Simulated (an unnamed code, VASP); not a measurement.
**Two plane-wave programs on GdSeCl**

The input INCAR:

```
SYSTEM = GdSeCl
PREC     = Accurate       ! precision mode
ENCUT    = 520            ! plane-wave cutoff, eV
EDIFF    = 1E-6           ! SCF threshold, eV
ISMEAR   = 0              ! smearing method
SIGMA    = 0.02           ! smearing width, eV
LREAL    = .FALSE.        ! projectors in reciprocal space
LASPH    = .TRUE.         ! aspherical terms in the spheres
NELM     = 150            ! most SCF steps
ALGO     = Normal         ! electronic algorithm
ISIF     = 2              ! what is computed and relaxed
LWAVE    = .FALSE.        ! write WAVECAR
LCHARG   = .TRUE.         ! write CHGCAR
ISPIN    = 2              ! spin polarisation
MAGMOM   = 7.71 0 0       ! initial moments
LORBIT   = 11             ! projections on sites
LMAXMIX  = 6              ! l up to which the mixer works
LDAU     = .TRUE.         ! DFT+U
LDAUTYPE = 2            
LDAUL    = 3 -1 -1        ! shell
LDAUU    = 6 0 0          ! U, eV
LDAUJ    = 0 0 0        
LDAUPRINT= 1            
LDIPOL   = .TRUE.       
IDIPOL   = 3            
DIPOL    = 0.5 0.5 0.500
GGA      = PE             ! functional
IVDW     = 12             ! dispersion correction
LELF     = .TRUE.         ! ELF
LVHAR    = .TRUE.       
LVACPOTAV= .TRUE.       
NBANDS   = 26             ! bands
```

File KPOINTS:

```
regular mesh
0
G
  9 9 1
  0 0 0
```

The input POSCAR:

```
GdSeCl
1.0
    3.9478088605      0.0000000000      0.0000000000
   -1.9739044303      3.4189027624      0.0000000000
    0.0000000000      0.0000000000     32.0000000000
Gd Se Cl
1 1 1
Direct
    0.0000000000      0.0000000000      0.5022150896
    0.3333333333      0.6666666667      0.5520779450
    0.3333333333      0.6666666667      0.4457069654
```

Input for the unnamed code:

```yaml
crystal:
  lattice:
    - [3.9478088605, 0.0, 0.0]
    - [-1.9739044303, 3.4189027624, 0.0]
    - [0.0, 0.0, 32.0]
  atoms:
    - { symbol: Gd, position: [0.0, 0.0, 0.5022150896], spin: 7.71 }
    - { symbol: Se, position: [0.3333333333, 0.6666666667, 0.552077945] }
    - { symbol: Cl, position: [0.3333333333, 0.6666666667, 0.4457069654] }
  periodic: [true, true, false]
basis:
  ecutwfc: 420
kpoints:
  mp_grid: { grid: [9, 9, 1] }
  band_path:
    path:
      - [0, 0, 0]
      - [0.5, 0, 0]
      - [0.3333333333333, 0.3333333333333, 0]
      - [0, 0, 0]
    npoints: 16
hamiltonian:
  xc: pbe
  dispersion: d3bj
  hubbard: { sites: [{ species: Gd, l: f, u_eff: 6.0 }] }
scf:
  occupations: { method: gaussian, width: 0.02 }
  lower_state_search: "off"
output:
  forces: true
  stress: true
  eigenvalues: true
  hubbard: { sites: [{ species: Gd, l: f }] }
  populations: true
  dos: { projected: true, de: 0.02, nscf_kmesh: { grid: [18, 18, 1] } }
  bader: true
magnetization:
  spin_polarized: true
```

Alike in both runs: task single point; functional PBE; dispersion D3(BJ); k mesh 9 × 9 × 1; occupations gaussian, width 0.02 eV; collinear spin; Hubbard terms Gd f U = 6.0 eV.

```csv
,VASP,unnamed code
version,VASP 6.6.1,unnamed code
potentials or method,"VASP PAW PBE potentials, release 64 (Gd, Se, Cl)","scalar-relativistic, plane waves, PAW"
plane-wave cutoff (eV),520,420
valence electrons in the cell,31,41
```

VASP gave:

| Quantity | Value |
| --- | --- |
| gap on the k mesh at the Fermi level (eV) | 2.20 |
| least direct gap on the mesh (eV) | 2.27 |
| rms of the force components (eV/Å) | 0.011 |
| net moment per atom (μB) | 2.33 |
| size of the moment on the site where the two differ most (μB) | 6.88 |
| dispersion energy (meV/atom) | -215.8 |

Which values does the unnamed code return?

gap on the k mesh at the Fermi level (eV): 2.18; least direct gap on the mesh (eV): 2.24; rms of the force components (eV/Å): 0.000; net moment per atom (μB): 2.33; size of the moment on the site where the two differ most (μB): 7.01; dispersion energy (meV/atom): -215.8.

Site moments also hang on the region over which each program counts them. The programs project onto different local orbitals, so the same U acts differently. Atom by atom the forces differ by 0.011 eV/Å (rms over components). The two sets of potentials don't hold the same shells in valence.

Caveats: spin-orbit coupling is left out, which moves the levels of the heavy elements. The state reached can hang on the start; a lower one may exist.

Run times:

- unnamed code: 57 s of wall time on 4 threads of an Arm Neoverse V1, started by `dft run input.yaml --threads 4 --pin off --max-ram 7168MiB --backend cpu --events-out ev --progress --plain --runs-dir out`.

Each time is that of a single run on a host shared with other jobs, which can slow it. A time includes anything else that the run computed. The unnamed code was a development build.
